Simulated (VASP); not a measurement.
A convergence study with VASP on NaF (rock salt): a few settings are varied, all else stays as given below, so the limit is that of these other settings. The cell's lengths are 1 % over those of the tabulated start and one atom is moved, so it is off equilibrium.

```
CELL_PARAMETERS angstrom
      0.00000     2.33815     2.33815
      2.33815     0.00000     2.33815
      2.33815     2.33815     0.00000
ATOMIC_POSITIONS crystal
  Na 0.00000 0.00000 0.00000
  F  0.48704 0.51296 0.51296
```

Level of theory: PBE GGA, VASP's PBE PAW potentials (set 64) (plane waves; VASP 6.6.1). The last row used: 900 eV cut-off, 8×8×8 Γ-centred mesh, Gaussian smearing of 0.050 eV, potentials Na_pv F_h.

Gaps are read on the run's mesh, which can miss a band edge. Energies of different potentials or hybrids have different zeros.

| setting | E (eV/atom) | pressure (GPa) | gap on the mesh (eV) | plane waves |
|---|---|---|---|---|
| ENCUT = 300, POTCAR Na_pv F | -4.3659 | -49.39 | 6.356 | 314 |
| ENCUT = 400, POTCAR Na_pv F | -4.2932 | -6.44 | 6.169 | 481 |
| ENCUT = 520, POTCAR Na_pv F | -4.2821 | 0.71 | 6.155 | 701 |
| ENCUT = 900, POTCAR Na_pv F | -4.2846 | 0.91 | 6.162 | 1588 |
| ENCUT = 300, POTCAR Na F | -4.4173 | -51.41 | 6.335 | 314 |
| ENCUT = 400, POTCAR Na F | -4.3432 | -8.31 | 6.148 | 481 |
| ENCUT = 520, POTCAR Na F | -4.3322 | -1.40 | 6.133 | 701 |
| ENCUT = 700, POTCAR Na F | -4.3342 | -1.53 | 6.139 | 1090 |
| ENCUT = 900, POTCAR Na F | -4.3347 | -1.20 | 6.139 | 1588 |
| ENCUT = 300, POTCAR Na_sv F | 4.7413 | -924.48 | 6.551 | 314 |
| ENCUT = 400, POTCAR Na_sv F | -3.3043 | -233.83 | 6.349 | 481 |
| ENCUT = 520, POTCAR Na_sv F | -4.2322 | -42.30 | 6.193 | 701 |
| ENCUT = 700, POTCAR Na_sv F | -4.2848 | -0.65 | 6.163 | 1090 |
| ENCUT = 900, POTCAR Na_sv F | -4.2853 | 0.40 | 6.162 | 1588 |
| ENCUT = 300, POTCAR Na_pv F_s | -4.2819 | -1.41 | 6.166 | 314 |
| ENCUT = 400, POTCAR Na_pv F_s | ___ | ___ | ___ | 481 |
| ENCUT = 520, POTCAR Na_pv F_s | -4.2822 | 0.72 | 6.154 | 701 |
| ENCUT = 700, POTCAR Na_pv F_s | -4.2825 | 0.98 | 6.156 | 1090 |
| ENCUT = 900, POTCAR Na_pv F_s | -4.2826 | 1.01 | 6.157 | 1588 |
| ENCUT = 300, POTCAR Na_pv F_h | ___ | ___ | ___ | 314 |
| ENCUT = 400, POTCAR Na_pv F_h | -3.2725 | -198.28 | 5.506 | 481 |
| ENCUT = 520, POTCAR Na_pv F_h | -4.0651 | -82.23 | 6.059 | 701 |
| ENCUT = 700, POTCAR Na_pv F_h | -4.2703 | -13.43 | 6.141 | 1090 |
| ENCUT = 900, POTCAR Na_pv F_h | -4.2853 | 0.27 | 6.160 | 1588 |

Problem. Fill in the missing entries.

Solution. 
- ENCUT = 400, POTCAR Na_pv F_s, E (eV/atom): -4.2797
- ENCUT = 400, POTCAR Na_pv F_s, pressure (GPa): 0.56
- ENCUT = 400, POTCAR Na_pv F_s, gap on the mesh (eV): 6.152
- ENCUT = 300, POTCAR Na_pv F_h, E (eV/atom): -2.1515
- ENCUT = 300, POTCAR Na_pv F_h, pressure (GPa): -317.98
- ENCUT = 300, POTCAR Na_pv F_h, gap on the mesh (eV): 5.080

Left out are rungs that failed or repeat a setting and relaxations that didn't move; long series are thinned to 24 rows.

The compound is NaF in the rock salt structure. The cell was not relaxed at this level, it is distorted from the ideal structure.
